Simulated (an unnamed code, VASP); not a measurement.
**Cross-check of TiO2 between VASP and the unnamed code**

Aim: how closely do two programs agree when they are given the same cell, functional and k mesh? The structure shown is the start of the unnamed-code relaxation below; VASP solves that cell, so the two are compared at the walk's first step.

Calculated with the unnamed code; plane waves, with VASP 6.6.1 beside it; PBE.

## Step 1: Set-up

The cell holds 3 atoms: 1 Ti and 2 O. Its edges and angles: a = 2.853 Å, b = 2.874 Å, c = 28.700 Å, α = 90.0°, β = 90.0°, γ = 119.8°. Vacuum lies along c.

## Step 2: unnamed code: relaxation, PBE

The unnamed code runs on its PAW soft_1 files.

The two programs are compared at the cell with which this relaxation starts, whose forces are those of its first step.

Input file input.yaml:

```yaml
crystal:
  lattice:
    - [2.852833858, 0.0, 0.0]
    - [-1.426416929, 2.495582418, 0.0]
    - [0.0, 0.0, 28.7]
  atoms:
    - { symbol: Ti, position: [0.3333333333, 0.6666666667, 0.3484320557] }
    - { symbol: O, position: [0.6666666667, 0.3333333333, 0.3876806237] }
    - { symbol: O, position: [0.6666666667, 0.3333333333, 0.3091834878] }
  periodic: [true, true, false]
kpoints:
  mp_grid: { grid: [12, 12, 1] }
hamiltonian:
  xc: pbe
  pseudopotentials: { kind: paw, paw: { folder: soft_1 } }
scf:
  occupations: { method: gaussian, width: 0.02 }
output:
  forces: true
  stress: true
  eigenvalues: true
relax:
  adjacent_minimum: "off"
  f_tol: 0.001
  max_steps: 60
```

Started as:

```
dft run input.yaml --threads 4 --pin off --max-ram 16384MiB --backend cpu --events-out ev --progress --plain --runs-dir out
```

Numbers of over 12 decimals in the logs are rounded to 6 here.

The program printed:

```text
Warning: output.stress: scf.convergence.dr2_threshold = 1e-9 eV (the default of a walk held to its f_tol) is looser than the 3e-10 eV advised for a printed stress (1e-10 eV for each atom of the cell: 3). What an SCF threshold leaves in a stress goes as its square root, and in the free energy as the threshold itself, and one threshold admits the most on a small cell: [figures from the program's tests cut] Every solve  [...]
Engine: dft, aarch64-unknown-linux-gnu
Pseudopotentials: kind: paw
Pseudopotential: Ti, paw, valence charge 12, recommended cutoff 420 eV (normal), soft_1/Ti.paw
Pseudopotential: O, paw, valence charge 6, recommended cutoff 420 eV (normal), soft_1/O.paw
Functional definition: PBE
  parameter kappa = 0.804
  parameter beta = 0.066725
  exchange = pbe_x(kappa = kappa, mu = beta*pi^2/3)
  correlation = pbe_c(beta = beta)
Crystal: 3 atoms, lattice volume = 204.329 Å³
Basis set: ecut = 420 eV, 4007 PW (Γ), exchange–correlation on 40×40×384 points (8 copies of the dense FFT grid, shifted against one another)
Bands: 16, of which v1, the nominal top of the filled ones, is band 12 counted from 1 (11 counted from 0)
Symmetry: 4 space group operations
Space group: Amm2 (ITA 38), of the structure as read, at distance tolerance 5.9e-5 Å
k-points: 43 of 144 (time reversal used)
Non-local potential: Ti, projectors of the file, l = 0: 3, l = 1: 2, l = 2: 3, l = 3: 1
Non-local potential: O, projectors of the file, l = 0: 2, l = 1: 2, l = 2: 1
PAW form: soft (Blöchl's): semilocal exchange-correlation on the pseudo side does not see the compensation charge
PAW one-centre angular grid: Ti, 590 points (default); XC on 64 Gauss nodes
PAW one-centre angular grid: O, 110 points (default); XC on 64 Gauss nodes
Initial density: superposition of atomic densities (neutral atoms: chi_scale 0, normalization atom)
Initial wavefunctions: pseudopotential atomic-orbital guess
Functional: x = pbe(κ = 0.804, μ = 0.219515), c = pbe(β = 0.066725)
SCF iter   1: F=—  HF=-3641.071901 eV  |F-HF|=—  |Δ(HF+E_count)|=         —  Δρ=9.16e-2  dr2=1.91e1  ethr=3.10e-3  ⟨swp⟩=12.9  Hψ=5861  notcnv=0
preconditioner: auto → none  [insulator: Δε(μ)=4.593 eV  Ē_g=12.705 eV  σ=0.020 eV  W_gap=1.00  n_scr=16 (ndim 8)  ℏωp=10.4 eV  f_vac=0.796  D(μ)=0.00/eV (n_scr^D=0)  ε∞_Penn≈1.7]
SCF iter   2: F=—  HF=-3652.331876 eV  |F-HF|=—  |Δ(HF+E_count)|=    1.13e1  Δρ=2.77e-1  dr2=2.03e2  ethr=3.10e-3  ⟨swp⟩=6.5  Hψ=3176  notcnv=0  recentre
preconditioner: auto → LDOS  [metal: Δε(μ)=0.008 eV  Ē_g=7.987 eV  σ=0.020 eV  W_gap=0.23  n_scr=16 (ndim 8)  ℏωp=10.4 eV  f_vac=0.809  D(μ)=2.27/eV (n_scr^D=12)  β→1.0]
SCF iter   3: F=—  HF=-3638.523077 eV  |F-HF|=—  |Δ(HF+E_count)|=    1.38e1  Δρ=5.69e-2  dr2=8.06e0  ethr=3.10e-3  ⟨swp⟩=5.5  Hψ=2781  notcnv=0  defer=10
SCF iter   4: F=—  HF=-3637.091653 eV  |F-HF|=—  |Δ(HF+E_count)|=    1.43e0  Δρ=1.66e-2  dr2=7.68e-1  ethr=3.10e-3  ⟨swp⟩=4.4  Hψ=2185  notcnv=0
SCF iter   5: F=—  HF=-3636.975189 eV  |F-HF|=—  |Δ(HF+E_count)|=   1.16e-1  Δρ=5.67e-3  dr2=7.74e-2  ethr=3.10e-3  ⟨swp⟩=2.6  Hψ=1166  notcnv=0
SCF iter   6: F=—  HF=-3636.964087 eV  |F-HF|=—  |Δ(HF+E_count)|=   1.11e-2  Δρ=1.09e-3  dr2=3.53e-3  ethr=3.22e-4  ⟨swp⟩=3.3  Hψ=1664  notcnv=0
SCF iter   7: F=—  HF=-3636.963905 eV  |F-HF|=—  |Δ(HF+E_count)|=   1.82e-4  Δρ=3.12e-4  dr2=1.97e-4  ethr=1.47e-5  ⟨swp⟩=3.1  Hψ=1543  notcnv=0
SCF iter   8: F=—  HF=-3636.963898 eV  |F-HF|=—  |Δ(HF+E_count)|=   6.92e-6  Δρ=9.88e-5  dr2=2.16e-5  ethr=8.21e-7  ⟨swp⟩=3.5  Hψ=1360  notcnv=0
SCF iter   9: F=—  HF=-3636.963999 eV  |F-HF|=—  |Δ(HF+E_count)|=   1.01e-4  Δρ=3.99e-5  dr2=4.32e-6  ethr=9.00e-8  ⟨swp⟩=2.2  Hψ=1003  notcnv=0
iter 10 did not close the SCF: its close was put off until two iterations running show no level that it waits for move by more than its bar (scf_convergence_deferred on its scf_iter line)
SCF iter  10: F=-3636.963998 eV  HF=-3636.963998 eV  |F-HF|=1.99e-8  |Δ(HF+E_count)|=   5.77e-7  Δρ=4.38e-6  dr2=2.61e-8  ethr=4.17e-10  ⟨swp⟩=9.7  Hψ=5447  notcnv=0
iter 11 did not close the SCF: its close was put off until two iterations running show no level that it waits for move by more than its bar (scf_convergence_deferred on its scf_iter line)
SCF iter  11: F=-3636.963998 eV  HF=-3636.963998 eV  |F-HF|=6.41e-11  |Δ(HF+E_count)|=   3.95e-9  Δρ=7.12e-7  dr2=5.09e-10  ethr=1.09e-10  ⟨swp⟩=3.3  Hψ=2863  notcnv=0
SCF iter  12: F=-3636.963998 eV  HF=-3636.963998 eV  |F-HF|=1.05e-11  |Δ(HF+E_count)|=  1.16e-10  Δρ=1.86e-7  dr2=5.07e-11  ethr=2.12e-12  ⟨swp⟩=3.4  Hψ=2876  notcnv=0
SCF 1 converged in 12 iterations: F = -3636.963998 eV  dr2 = 5.07e-11
  greatest PAW one-centre occupation: 0.999 electrons in one spin orbital (limit 2), on the Ti atom at site 0 (counted from 0), in its partial waves of l = 0
relax step   1: F+E_penalty+E_count = -3636.96399817 eV  Δ(F+E_penalty+E_count) = +0.000e0 eV  max|allowed force component| = 5.889e-2 eV/Å  Δτ_max = 0.0000 Å  (12 SCF iters, dr2 threshold 1.00e-7 eV, accepted)
[...]
relax step   2: F+E_penalty+E_count = -3636.96411155 eV  Δ(F+E_penalty+E_count) = -1.134e-4 eV  max|allowed force component| = 1.323e-3 eV/Å  Δτ_max = 0.0020 Å  (5 SCF iters, dr2 threshold 2.17e-7 eV, accepted)
[...]
relax step   3: F+E_penalty+E_count = -3636.96411156 eV  Δ(F+E_penalty+E_count) = -1.311e-8 eV  max|allowed force component| = 1.247e-3 eV/Å  Δτ_max = 0.0000 Å  (4 SCF iters, accepted)
[...]
relax step   4: F+E_penalty+E_count = -3636.96411164 eV  Δ(F+E_penalty+E_count) = -7.569e-8 eV  max|allowed force component| = 9.157e-4 eV/Å  Δτ_max = 0.0000 Å  (4 SCF iters, accepted)
SCF converged after 4 iterations
Free energy (F): -3636.964112 eV
Harris-Foulkes:  -3636.964112 eV  (|F-HF|=1.43e-10)
Internal energy: -3636.964112 eV  (E = F + TS)
E sigma→0 (E₀):  -3636.964112 eV
Fermi energy:    -7.956022 eV
--- Per-component energies (eV) ---
  E_band       = -612.930783
  E_kinetic    = 615.647783
  E_local      = -46314.833995  (includes V_loc(G=0)·N_el)
  E_nonlocal   = 162.514840
  E_hartree    = 22754.497750
  E_xc         = -259.933494
  E_vxc        = -328.909662  (∫ρ·V_xc dr)
  E_paw        = -1364.841306  (= ΣΔE_a)
  E_vpaw       = -256.346986  (= ΣTr[D̂ρ^β])
  E_aug_tail   = 0.001439  (compensation charges beyond the density's cutoff)
  E_ewald      = 20769.982871
  E_smearing   = -0.000000  (= −TS)
  E_closure    = -0.000000  (closes the sum)
  Σ components = -3636.964112   (vs F -3636.964112, Δ=0.00e0)
--- Forces (eV/Å), atoms counted from 1 ---
  atom   1  Ti     0.00000000     0.00091379     0.00000000
  atom   2  O      0.00000000    -0.00045971     0.00000258
  atom   3  O      0.00000000    -0.00045971    -0.00000258
  max |Σ_I F_I| component: 5.64e-6 eV/Å
--- 2D stress c σ (N/m, compression-positive) ---
        1.783946       0.000000       0.000000
        0.000000       0.764183       0.000000
        0.000000       0.000000       0.000000
  P = ½ c Tr σ = 1.2741 N/m
--- Band table (eV; the first three rows and the last of 43) ---
  k-point 0: bands = [... 8 lower, -11.4001, -10.1163, -10.0994, -8.8240, -5.3913, -4.3028, -4.2982, -4.2522]
  k-point 1: bands = [... 8 lower, -11.3145, -10.2961, -10.2031, -8.7322, -5.6228, -4.3555, -4.2674, -4.2132]
  k-point 2: bands = [... 8 lower, -11.0780, -10.6863, -10.4659, -8.6236, -6.1545, -4.3767, -4.3488, -4.0740]
  k-point 42: bands = [... 8 lower, -11.5589, -10.7616, -10.5801, -8.7839, -7.3353, -4.9095, -3.8663, -3.7836]
--- Relaxed structure (4 steps of the walk, 4 accepted, 0 SCFs on fresh bases) ---
  F+E_penalty+E_count = -3636.96411164 eV   max|allowed force component| = 9.157e-4 eV/Å
  cell:  # Å, volume = 204.3291 Å³
    - [2.852833858, 0.0, 0.0]
    - [-1.426416929, 2.495582418, 0.0]
    - [0.0, 0.0, 28.7]
  atoms:
    - { symbol: Ti, position: [0.333337, 0.666674, 0.348432] }
    - { symbol: O, position: [0.666665, 0.333330, 0.387748] }
    - { symbol: O, position: [0.666665, 0.333330, 0.309116] }
```

It took 31 s on 4 threads of Arm Neoverse N1, shared host; peak memory 0.52 GiB.

In the SCF lines HF is the Harris–Foulkes energy and dr2 the Hartree energy of the density residual, in eV; the loop may stop once dr2 is under the threshold and the program's other checks hold. Hψ counts applications of the Hamiltonian.

## Step 3: VASP: single point, PBE, start cell, pair 1

The same cell, functional, mesh and smearing now go to VASP, with its own data sets.

Lines of VASP's logs that name or quote its potential files are left out.

Input file INCAR:

```
SYSTEM = TiO2
PREC = Accurate
ENCUT = 520
EDIFF = 1E-06
NELM = 120
ISMEAR = 0
SIGMA = 0.02
LREAL = .FALSE.
ALGO = Normal
GGA = PE
NBANDS = 18
LASPH = .TRUE.
LORBIT = 11
LWAVE = .FALSE.
LCHARG = .FALSE.
ISIF = 2
LDIPOL = .TRUE.
IDIPOL = 3
DIPOL = 0.5 0.5 0.348
LVHAR = .TRUE.
GGA_COMPAT = .FALSE.
EFERMI = MIDGAP
NELMDL = -8
KPAR = 2
```

Input file POSCAR:

```
TiO2
1.0
    2.8528338580      0.0000000000      0.0000000000
   -1.4264169290      2.4955824180      0.0000000000
    0.0000000000      0.0000000000     28.7000000000
Ti O
1 2
Direct
    0.3333334111      0.6666668221      0.3484320557
    0.6666667056      0.3333334111      0.3876806272
    0.6666667056      0.3333334111      0.3091834843
```

Input file KPOINTS:

```
Automatic mesh
0
Gamma
12 12 1
0 0 0
```

The projector-augmented-wave data sets are Ti_sv and O (PBE family, release 64).

Started as:

```
mpirun -np 2 vasp_std
```

The program printed:

```text
[banner, memory and clock lines left out]
running    2 mpi-ranks, on    1 nodes
 distrk:  each k-point on    1 cores,    2 groups
 distr:  one band on    1 cores,    1 groups

 POSCAR found type information on POSCAR TiO
 POSCAR found :  2 types and       3 ions
 LDA part: xc-table for (Slater+PW92), standard interpolation
 POSCAR, INCAR and KPOINTS ok, starting setup
 FFT: planning ... GRIDC
 FFT: planning ... GRID_SOFT
 FFT: planning ... GRID
 WAVECAR not read
 entering main loop
       N       E                     dE             d eps       ncg     rms          rms(c)
DAV:   1     0.231629068161E+03    0.23163E+03   -0.11851E+04  1892   0.108E+03
DAV:   2     0.279671462523E+01   -0.22883E+03   -0.22047E+03  2116   0.298E+02
DAV:   3    -0.318727340400E+02   -0.34669E+02   -0.34528E+02  2386   0.121E+02
DAV:   4    -0.331933481875E+02   -0.13206E+01   -0.13184E+01  2168   0.226E+01
DAV:   5    -0.332640075344E+02   -0.70659E-01   -0.70629E-01  2220   0.397E+00
DAV:   6    -0.332654517179E+02   -0.14442E-02   -0.14441E-02  2124   0.566E-01
DAV:   7    -0.332654822327E+02   -0.30515E-04   -0.30515E-04  2300   0.780E-02
DAV:   8    -0.332654825583E+02   -0.32560E-06   -0.32563E-06  1976   0.827E-03    0.213E+01
DAV:   9    -0.273733553768E+02    0.58921E+01   -0.64492E+01  1938   0.803E+01    0.181E+01
DAV:  10    -0.264419293075E+02    0.93143E+00   -0.41549E+01  1856   0.577E+01    0.989E+00
DAV:  11    -0.251266807548E+02    0.13152E+01   -0.39467E+00  1870   0.233E+01    0.191E+00
DAV:  12    -0.251301691752E+02   -0.34884E-02   -0.29762E-01  2054   0.415E+00    0.127E+00
DAV:  13    -0.251433993312E+02   -0.13230E-01   -0.53549E-02  2038   0.204E+00    0.908E-01
DAV:  14    -0.251326128167E+02    0.10787E-01   -0.44209E-02  1664   0.220E+00    0.147E-01
[...]
DAV:  21    -0.251329342720E+02   -0.40179E-04   -0.79870E-06  1846   0.286E-02    0.901E-03
DAV:  22    -0.251329589741E+02   -0.24702E-04   -0.50154E-06  1366   0.218E-02    0.246E-03
DAV:  23    -0.251329765676E+02   -0.17593E-04   -0.12197E-06  1530   0.698E-03    0.800E-04
DAV:  24    -0.251329814514E+02   -0.48838E-05   -0.17388E-07  1174   0.303E-03    0.430E-04
DAV:  25    -0.251329866954E+02   -0.52440E-05   -0.29414E-07  1308   0.349E-03    0.105E-03
DAV:  26    -0.251329879767E+02   -0.12813E-05   -0.86384E-08  1026   0.340E-03    0.230E-04
DAV:  27    -0.251329894645E+02   -0.14878E-05   -0.52771E-08  1150   0.979E-04    0.150E-04
DAV:  28    -0.251329896723E+02   -0.20784E-06   -0.75766E-09  1026   0.450E-04
   1 F= -.25132990E+02 E0= -.25132990E+02  d E =0.000000E+00
```

Parts of OUTCAR (step 3):

```text
ion  position               nearest neighbor table
   1  0.333  0.667  0.348-   3 2.00   3 2.00   2 2.00   2 2.00   3 2.01   2 2.01
   2  0.667  0.333  0.388-   1 2.00   1 2.00   1 2.01
   3  0.667  0.333  0.309-   1 2.00   1 2.00   1 2.01

  LATTYP: Found a base centered orthorhombic cell.
 ALAT       =     2.8528338580
 B/A-ratio  =     1.7495462703
 C/A-ratio  =    10.0601722458

 Subroutine GETGRP returns: Found  4 space group operations
 (whereof  2 operations were pure point group operations)

The static configuration has the point symmetry C_1h.
 The point group associated with its full space group is C_2v.

 Found     43 irreducible k-points:

   k-points           NKPTS =     43   k-points in BZ     NKDIM =     43   number of bands    NBANDS=     18

   dimension x,y,z NGX =    24 NGY =   24 NGZ =  216
   dimension x,y,z NGXF=    48 NGYF=   48 NGZF=  432

   ENCUT  =  520.0 eV  38.22 Ry    6.18 a.u.   5.30  5.34 53.36*2*pi/ulx,y,z

   NELECT =      24.0000    total number of electrons

 k-points in reciprocal lattice and weights: Automatic mesh
   0.00000000  0.00000000  0.00000000       0.007
   0.08333333 -0.00000000  0.00000000       0.028
   0.16666667 -0.00000000  0.00000000       0.028
   0.25000000 -0.00000000  0.00000000       0.028
   0.33333333 -0.00000000  0.00000000       0.028
   0.41666667 -0.00000000  0.00000000       0.028
   0.50000000 -0.00000000  0.00000000       0.014
   0.00000000  0.08333333  0.00000000       0.014
   0.08333333  0.08333333  0.00000000       0.028
[...]
0.16666667  0.41666667  0.00000000       0.014
   0.00000000  0.50000000  0.00000000       0.007

 dipolmoment           0.000000      0.000000      0.000001 electrons x Angstroem

 average (electrostatic) potential at core
       1 -87.3205       2 -80.6156       3 -80.6156

 E-fermi :  -5.9600

 k-point     1 :       0.0000    0.0000    0.0000
  band No.  band energies     occupation
    ...
      8      -9.5047      2.00000
      9      -9.4212      2.00000
     10      -8.1342      2.00000
     11      -8.1178      2.00000
     12      -6.8196      2.00000
     13      -3.4013      0.00000
     14      -2.3284      0.00000
     15      -2.3107      0.00000
     16      -2.2773      0.00000
     17      -2.2486      0.00000
    ...

 k-point     2 :       0.0833   -0.0000    0.0000
  band No.  band energies     occupation
    ...
      8      -9.6076      2.00000
      9      -9.3910      2.00000
     10      -8.3024      2.00000
     11      -8.2375      2.00000
     12      -6.7255      2.00000
     13      -3.6283      0.00000
     14      -2.3528      0.00000
     15      -2.3319      0.00000
     16      -2.1845      0.00000
     17      -2.1793      0.00000
    ...

 k-point     3 :       0.1667   -0.0000    0.0000
  band No.  band energies     occupation
    ...
      8      -9.8994      2.00000
      9      -9.1530      2.00000
     10      -8.6920      2.00000
     11      -8.5127      2.00000
     12      -6.6118      2.00000
     13      -4.1576      0.00000
     14      -2.4094      0.00000
     15      -2.3851      0.00000
     16      -2.0504      0.00000
     17      -1.8594      0.00000
    ...

  Total        0.9970377      0.5417371      0.2482714      0.0000000      0.0000000      0.0000000
  in kB        7.8179314      4.2478467      1.9467360      0.0000000      0.0000000      0.0000000
  external PRESSURE =       4.6708380 kB  Pullay stress =       0.0000000 kB

  energy-cutoff  :      520.00
  volume of cell :      204.33
      direct lattice vectors                 reciprocal lattice vectors
     2.852833858  0.000000000  0.000000000     0.350528650  0.200354032  0.000000000
    -1.426416929  2.495582418  0.000000000     0.000000000  0.400708064  0.000000000
     0.000000000  0.000000000 28.700000000     0.000000000  0.000000000  0.034843206

 POSITION                                       TOTAL-FORCE (eV/Angst)
 -----------------------------------------------------------------------------------
      0.00000      1.66372     10.00000         0.000000      0.006444     -0.000000
      1.42642      0.83186     11.12643         0.000000     -0.003222      0.133766
      1.42642      0.83186      8.87357         0.000000     -0.003222     -0.133766
 -----------------------------------------------------------------------------------
    total drift:                               -0.000000     -0.000021      0.000032

  FREE ENERGIE OF THE ION-ELECTRON SYSTEM (eV)
  ---------------------------------------------------
  free  energy   TOTEN  =       -25.1329896723 eV

  energy  without entropy=      -25.1329896723  energy(sigma->0) =      -25.13298967

 vacuum level on the upper side and lower side of the slab         2.011         2.011

 total charge
# of ion       s       p       d       tot
------------------------------------------
    1        2.215   6.266   1.855  10.337
    2        1.584   3.412   0.000   4.996
    3        1.584   3.412   0.000   4.996
--------------------------------------------------
tot          5.383  13.090   1.855  20.328

[... 3 further parts left out ...]
```

The run ends at a pressure of 0.47 GPa, with forces up to 0.13 eV/Å.

## Step 4: Differences

Known differences besides the potentials themselves: the unnamed code cuts the interaction across the vacuum, VASP repeats the sheet with a dipole correction (LDIPOL); the cutoff is 420 eV in the unnamed code and 520 eV in VASP. Total energies have different zeros and are not compared.

Forces (eV/Å; atoms numbered as in POSCAR):

```
atom        unnamed x, y, z           VASP x, y, z
 Ti1    0.000, 0.002, 0.000    0.000, 0.006, 0.000
  O2   0.000, -0.001, 0.059   0.000, -0.003, 0.134
  O3  0.000, -0.001, -0.059  0.000, -0.003, -0.134
```

The forces differ by 35 meV/Å r.m.s., which is 56.0 % of the r.m.s. force of 0.063 eV/Å (both taken over all components). Where the cell holds vacuum, a pressure given here is an average over it and none of the material.

## Step 5: unnamed code: relaxation, PBE

The two programs are compared at the cell with which this relaxation starts, whose forces are those of its first step.

The structure compared here is the start of the unnamed-code relaxation; VASP solves that cell, so the two are compared at the walk's first step.

input.yaml, as its differences from that of step 2:

```diff
@@ -2,4 +2,4 @@
   lattice:
-    - [2.852833858, 0.0, 0.0]
-    - [-1.426416929, 2.495582418, 0.0]
+    - [2.8816503617, 0.0, 0.0]
+    - [-1.4408251808, 2.4706265939, 0.0]
     - [0.0, 0.0, 28.7]
```

Started as:

```
dft run input.yaml --threads 4 --pin off --max-ram 16384MiB --backend cpu --events-out ev --progress --plain --runs-dir out
```

The program printed:

```text
[...]
Crystal: 3 atoms, lattice volume = 204.329 Å³
Basis set: ecut = 420 eV, 4007 PW (Γ), exchange–correlation on 40×40×384 points (8 copies of the dense FFT grid, shifted against one another)
Bands: 16, of which v1, the nominal top of the filled ones, is band 12 counted from 1 (11 counted from 0)
Symmetry: 4 space group operations
[...]
--- Relaxed structure (4 steps of the walk, 4 accepted, 0 SCFs on fresh bases) ---
  F+E_penalty+E_count = -3636.96415560 eV   max|allowed force component| = 2.674e-4 eV/Å
  cell:  # Å, volume = 204.3291 Å³
    - [2.8816503617, -2.915919551233594e-11, 0.0]
    - [-1.440825180825, 2.470627, 0.0]
    - [0.0, 0.0, 28.7]
  atoms:
    - { symbol: Ti, position: [0.333288, 0.666576, 0.348432] }
    - { symbol: O, position: [0.666689, 0.333379, 0.387748] }
    - { symbol: O, position: [0.666689, 0.333379, 0.309116] }
[key lines of the parts left out:]
SCF converged after 5 iterations
Free energy (F): -3636.964156 eV
Fermi energy:    -7.955251 eV
P = ½ c Tr σ = 1.2736 N/m
```

Run time: 31 s. Hardware: 4 threads of Arm Neoverse N1, shared host; peak memory 0.53 GiB.

[end of part 1 of 2]

[Lines on the potential files, build, host, timing and source positions are cut from VASP's logs without a mark.]

[Logs are printed without paths, hosts, clocks, repeated set-up lines and the standing remarks that a program may print on its own settings, such as how far it seeks lower states.]

[Hosts, paths, dates, database ids (printed as entryN), source tags and the programs' standing remarks are cut or masked in the printed files.]

[VASP runs that did not converge can be left out without a line of their own.]
